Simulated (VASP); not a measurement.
```xyz
2
Lattice="3.4973 0.0000 0.0000 -1.7487 3.0288 0.0000 0.0000 0.0000 5.6466" Properties=species:S:1:pos:R:3 pbc="T T T"
Tl    -0.0141     2.0238     1.4154
Tl     1.7628     1.0050     4.2312
```

Method: PBE GGA, VASP's PBE PAW potentials (set 64) (plane waves; VASP). Settings: 300 eV cut-off, 10×10×5 Γ-centred mesh, Fermi-Dirac smearing of 0.10 eV, potentials Tl_d.

At this cut-off the stress carries a Pulay error, which pulls relaxed volumes low.

Give the stress tensor in GPa (positive for a compressed cell).

```
0.95  0.04  0.00
0.04  0.97  0.00
0.00  0.00  1.26
```
The pressure is its mean diagonal, 1.06 GPa.

The structure comes from a computed database's Tl entry; how it stands against other phases isn't given here. The cell was not relaxed at this level, atoms are displaced from their ideal sites.
